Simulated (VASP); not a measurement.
# WSeS in VASP: single point with PBEsol+D3(BJ)

Aim: the single point of WSeS with PBEsol+D3(BJ).

Everything below comes from runs of VASP 6.6.1. Logs are shortened: lines on timing, memory, paths and dates and some standing lists are left out, and cuts for length are marked.

**1. The cell of the first run**

The cell holds a sheet with vacuum, 3 atoms: a = 3.181 Å, b = 3.181 Å, c = 30.200 Å, α = 90.00°, β = 90.00°, γ = 120.00°.

**2. Single point, PBEsol+D3(BJ)**

File INCAR:

```
SYSTEM = WSeS
  ALGO = Normal
  DIPOL = 0.5 0.5 0.284
  EDIFF = 1E-6
  ENCUT = 400
  GGA = PS
  GGA_COMPAT = .FALSE.
  IDIPOL = 3
  ISIF = 2
  ISMEAR = 0
  IVDW = 12
  LASPH = .TRUE.
  LCHARG = .FALSE.
  LDIPOL = .TRUE.
  LREAL = .FALSE.
  LWAVE = .FALSE.
  NBANDS = 20
  NELM = 120
  NELMDL = -8
  PREC = Accurate
  SIGMA = 0.03
```

File KPOINTS:

```
k-points
0
G
  12 12 1
  0 0 0
```

File POSCAR:

```
WSeS
1.0
    3.1813364915      0.0000000000      0.0000000000
   -1.5906682458      2.7551182196      0.0000000000
    0.0000000000      0.0000000000     30.1999999990
S W Se
1 1 1
Direct
    0.6666666667      0.3333333333      0.2310899050
    0.3333333333      0.6666666667      0.2820894472
    0.6666666667      0.3333333333      0.3388074028
```

Potentials or basis: VASP PAW PBE potentials, release 64 (S, W_sv, Se).

Launch:

```sh
$ cat potpaw_PBE.64/S/POTCAR potpaw_PBE.64/W_sv/POTCAR potpaw_PBE.64/Se/POTCAR > POTCAR
$ mpirun -np 1 vasp_std > vasp.out
```

OUTCAR:

```text
SYSTEM = WSeS
   EDIFF = 1E-6
   ENCUT = 400
   GGA = PS
   ISIF = 2
   ISMEAR = 0
   IVDW = 12
   LASPH = .TRUE.
   LREAL = .FALSE.
   NELM = 120
   NELMDL = -8
   PREC = Accurate
 IVDW          = 12

 ion  position               nearest neighbor table
   1  0.667  0.333  0.231-   2 2.40   2 2.40   2 2.40
   2  0.333  0.667  0.282-   1 2.40   1 2.40   1 2.40   3 2.51   3 2.51   3 2.51
   3  0.667  0.333  0.339-   2 2.51   2 2.51   2 2.51

  LATTYP: Found a hexagonal cell.
 ALAT       =     3.1813364915
 C/A-ratio  =     9.4928656807

  Lattice vectors:

 A1 = (   3.1813364915,   0.0000000000,   0.0000000000)
 A2 = (  -1.5906682458,   2.7551182196,   0.0000000000)
 A3 = (   0.0000000000,   0.0000000000,  30.1999999990)

Analysis of symmetry for initial positions (statically):
=====================================================================
 Subroutine PRICEL returns:
 Original cell was already a primitive cell.

 Routine SETGRP: Setting up the symmetry group for a
 hexagonal supercell.

 Subroutine GETGRP returns: Found  6 space group operations
 (whereof  6 operations were pure point group operations)
 out of a pool of 24 trial point group operations.

The static configuration has the point symmetry C_3v.

Analysis of symmetry for dynamics (positions and initial velocities):
=====================================================================
 Subroutine PRICEL returns:
 Original cell was already a primitive cell.

 Routine SETGRP: Setting up the symmetry group for a
 hexagonal supercell.

 Subroutine GETGRP returns: Found  6 space group operations
 (whereof  6 operations were pure point group operations)
 out of a pool of 24 trial point group operations.

The dynamic configuration has the point symmetry C_3v.

 Subroutine INISYM returns: Found  6 space group operations
 (whereof  6 operations are pure point group operations),
 and found     1 'primitive' translations

----------------------------------------------------------------------------------------

                                     Primitive cell

  volume of cell :     264.7017

  direct lattice vectors                    reciprocal lattice vectors
     3.181336492  0.000000000  0.000000000     0.314333301  0.181480416  0.000000000
    -1.590668246  2.755118220  0.000000000     0.000000000  0.362960832  0.000000000
     0.000000000  0.000000000 30.199999999     0.000000000  0.000000000  0.033112583

  length of vectors
     3.181336492  3.181336492 30.199999999     0.362960832  0.362960832  0.033112583

  position of ions in fractional coordinates (direct lattice)
     0.666666667  0.333333333  0.231089905
     0.333333333  0.666666667  0.282089447
     0.666666667  0.333333333  0.338807403

  ion indices of the primitive-cell ions
   primitive index   ion index
                 1           1
                 2           2
                 3           3

----------------------------------------------------------------------------------------

 KPOINTS: k-points

Automatic generation of k-mesh.
 Grid dimensions read from file:
 generate k-points for:   12   12    1

 Generating k-lattice:

  Cartesian coordinates                     Fractional coordinates (reciprocal lattice)
     0.026194442  0.015123368  0.000000000     0.083333333  0.000000000  0.000000000
     0.000000000  0.030246736  0.000000000     0.000000000  0.083333333  0.000000000
     0.000000000  0.000000000  0.033112583     0.000000000  0.000000000  1.000000000

  Length of vectors
     0.030246736  0.030246736  0.033112583

  Shift w.r.t. Gamma in fractional coordinates (k-lattice)
     0.000000000  0.000000000  0.000000000

 Subroutine IBZKPT returns following result:
 ===========================================

 Found     19 irreducible k-points:

 Following reciprocal coordinates:
            Coordinates               Weight
  0.000000  0.000000  0.000000      1.000000
  0.083333  0.000000  0.000000      6.000000
  0.166667 -0.000000  0.000000      6.000000
  0.250000  0.000000  0.000000      6.000000
  0.333333  0.000000  0.000000      6.000000
  0.416667 -0.000000  0.000000      6.000000
[... 11 lines left out ...]
  0.333333  0.250000  0.000000     12.000000
  0.333333  0.333333  0.000000      2.000000
   k-points           NKPTS =     19   k-points in BZ     NKDIM =     19   number of bands    NBANDS=     20
   number of dos      NEDOS =    301   number of ions     NIONS =      3
   total plane-waves  NPLWV = 115200
   dimension x,y,z NGX =    24 NGY =   24 NGZ =  200
   dimension x,y,z NGXF=    48 NGYF=   48 NGZF=  400
   ions per type =               1   1   1
   NGX,Y,Z   is equivalent  to a cutoff of  12.54, 12.54, 11.01 a.u.
   NGXF,Y,Z  is equivalent  to a cutoff of  25.08, 25.08, 22.02 a.u.
 SYSTEM =  WSeS
   PREC   = accura    normal or accurate (medium, high low for compatibility)
   ISTART =      0    job   : 0-new  1-cont  2-samecut
   ICHARG =      2    charge: 1-file 2-atom 10-const
   ISPIN  =      1    spin polarized calculation?
   LNONCOLLINEAR =      F non collinear calculations
   LSORBIT =      F    spin-orbit coupling
   LASPH  =      T    aspherical Exc in radial PAW
   ENCUT  =  400.0 eV  29.40 Ry    5.42 a.u.   5.19  5.19 49.25*2*pi/ulx,y,z
   NELM   =    120;   NELMIN=  2; NELMDL= -8     # of ELM steps
   EDIFF  = 0.1E-05   stopping-criterion for ELM
   LREAL  =      F    real-space projection
   EDIFFG = 0.1E-04   stopping-criterion for IOM
   NSW    =      0    number of steps for IOM
   IBRION =     -1    ionic relax: 0-MD 1-quasi-New 2-CG
   NFREE  =      0    steps in history (QN), initial steepest desc. (CG)
   ISIF   =      2    stress and relaxation
   ISYM   =      2    0-nonsym 1-usesym 2-fastsym
   POTIM  = 0.5000    time-step for ionic-motion
   TEBEG  =    0.0;   TEEND  =   0.0 temperature during run
   PSTRESS=    0.0 pullay stress
   NELECT =      26.0000    total number of electrons
   NUPDOWN=      -1.0000    fix difference up-down
   EMIN   =  10.00;   EMAX   =-10.00  energy-range for DOS
   EFERMI =   0.00;   METHOD = LEGACY
   ISMEAR =     0;   SIGMA  =   0.03  broadening in eV -4-tet -1-fermi 0-gaus
   EFERMI_NEDOS =   21; number of points for ismear=-14 and -15
   IALGO  =     38    algorithm
   IMIX   =      4    mixing-type and parameters
     AMIX     =   0.40;   BMIX     =  1.00
     AMIX_MAG =   1.60;   BMIX_MAG =  1.00
  volume/ion in A,a.u.               =      88.23       595.43
  Fermi-wavevector in a.u.,A,eV,Ry     =   0.755348  1.427401  7.762810  0.570550
  Thomas-Fermi vector in A             =   1.853222
   LORBIT       =      0    0 simple, 1 ext, 2 COOP (PROOUT), +10 PAW based schemes
   GGA     = PS    functional components
   LHFCALC =     F    Hartree Fock is set to
   AEXX    =    0.0000 exact exchange contribution
   IVDW    =    12    specifies the selected vdW correction
   LEPSILON=     F    determine dielectric tensor
   LRPA    =     F    only Hartree local field effects (RPA)
 non-spin polarized calculation
 Gauss-broadening in eV      SIGMA  =   0.03
  energy-cutoff  :      400.00
  volume of cell :      264.70
 maximum number of plane-waves:      4847
 NGX is ok and might be reduce to    24
   NGX = 11   NGY = 11   NGZ = 99

 number of electron      25.9999998 magnetization

 dipolmoment           0.000000      0.000000     -0.033140 electrons x Angstroem

 Free energy of the ion-electron system (eV)
  ---------------------------------------------------
  ext. energy  EPLUGINS =         0.00000000
  ---------------------------------------------------
  free energy    TOTEN  =       -24.20524867 eV

  energy without entropy =      -24.20524867  energy(sigma->0) =      -24.20524867

 E-fermi :  -2.6004     XC(G=0):  -2.6780

 val. band max:       -2.9151842437   @ k =   0.3333   0.3333   0.0000
 cond. band min:      -1.1199497153   @ k =   0.1667   0.1667   0.0000
 fundamental gap:      1.7952345284
 Fermi energy:        -2.6003621384

 k-point     1 :       0.0000    0.0000    0.0000
  band No.  band energies     occupation
      1     -76.7747      2.00000
      2     -41.0698      2.00000
      3     -40.8661      2.00000
      4     -40.8661      2.00000
      5     -17.9281      2.00000
      6     -16.3499      2.00000
[... 12 lines left out ...]
     19       2.3043      0.00000
     20       2.4593      0.00000

 k-point     2 :       0.0833    0.0000    0.0000
  band No.  band energies     occupation
      1     -76.7736      2.00000
      2     -41.0655      2.00000
      3     -40.8892      2.00000
      4     -40.8715      2.00000
      5     -17.8103      2.00000
      6     -16.2960      2.00000
[... 12 lines left out ...]
     19       2.4970      0.00000
     20       2.6364      0.00000

 k-point     3 :       0.1667   -0.0000    0.0000
  band No.  band energies     occupation
      1     -76.7705      2.00000
      2     -41.0538      2.00000
      3     -40.9519      2.00000
      4     -40.8861      2.00000
      5     -17.4723      2.00000
      6     -16.1422      2.00000
[... 12 lines left out ...]
     19       2.9249      0.00000
     20       3.0602      0.00000

 k-point     4 :       0.2500    0.0000    0.0000
  band No.  band energies     occupation
      1     -76.7662      2.00000
      2     -41.0382      2.00000
      3     -41.0361      2.00000
      4     -40.9060      2.00000
      5     -16.9629      2.00000
      6     -15.9147      2.00000
[... 314 lines left out ...]
 k-point    18 :       0.3333    0.2500    0.0000
  band No.  band energies     occupation
      1     -76.7561      2.00000
      2     -41.1441      2.00000
      3     -41.0433      2.00000
      4     -40.9995      2.00000
      5     -15.4150      2.00000
      6     -15.2142      2.00000
[... 12 lines left out ...]
     19       4.6741      0.00000
     20       5.9830      0.00000

 k-point    19 :       0.3333    0.3333    0.0000
  band No.  band energies     occupation
      1     -76.7555      2.00000
      2     -41.1173      2.00000
      3     -41.0842      2.00000
      4     -40.9974      2.00000
      5     -15.3172      2.00000
      6     -15.1549      2.00000
[... 12 lines left out ...]
     19       4.0638      0.00000
     20       6.2640      0.00000

------------------------ aborting loop because EDIFF is reached ----------------------------------------

 vacuum level on the upper side and lower side of the slab       (xc-potential included)        -0.342         0.329

 Edisp (eV)   -0.81704

 E8    (eV) :    -0.5611

  FORCE on cell =-STRESS in cart. coord.  units (eV):
  Direction    XX          YY          ZZ          XY          YZ          ZX
  --------------------------------------------------------------------------------------
  -------------------------------------------------------------------------------------
  Total       0.08525     0.08525     0.12168    -0.00000     0.00000     0.00000
  in kB       0.51601     0.51601     0.73648    -0.00000     0.00000     0.00000
  external pressure =        0.59 kB  Pullay stress =        0.00 kB

 VOLUME and BASIS-vectors are now :
 -----------------------------------------------------------------------------
  energy-cutoff  :      400.00
  volume of cell :      264.70
      direct lattice vectors                 reciprocal lattice vectors
     3.181336492  0.000000000  0.000000000     0.314333301  0.181480416  0.000000000
    -1.590668246  2.755118220  0.000000000     0.000000000  0.362960832  0.000000000
     0.000000000  0.000000000 30.199999999     0.000000000  0.000000000  0.033112583

 POSITION                                       TOTAL-FORCE (eV/Angst)
 -----------------------------------------------------------------------------------
      1.59067      0.91837      6.97892        -0.000000     -0.000000     -0.024044
     -0.00000      1.83675      8.51910         0.000000      0.000000     -0.041445
      1.59067      0.91837     10.23198        -0.000000      0.000000      0.065489
 -----------------------------------------------------------------------------------
    total drift:                                0.000000     -0.000000     -0.000555

  FREE ENERGIE OF THE ION-ELECTRON SYSTEM (eV)
  ---------------------------------------------------
  free  energy   TOTEN  =       -25.0222883398 eV

  energy  without entropy=      -25.0222883398  energy(sigma->0) =      -25.02228834

 vacuum level on the upper side and lower side of the slab         2.156         2.840
```

Wall time 2 min (1 thread of Intel Xeon 8481C, shared host); peak memory 0.37 GiB.

Results:

| Property | Result |
| --- | --- |
| Free energy | -25.0223 eV |
| Largest force | 0.065 eV/Å |
| Band gap on the k mesh | 1.80 eV (least direct gap 1.94 eV) |
| Dispersion energy per atom | -0.272 eV |

Forces in eV/Å, atoms in the order of the input:
```
S    0.000  0.000 -0.024
W    0.000  0.000 -0.041
Se   0.000  0.000  0.065
```

Caveat: the PAW data sets were made with another functional, which shifts forces and pressure a little; spin-orbit coupling is left out, which moves the levels of the heavy elements.
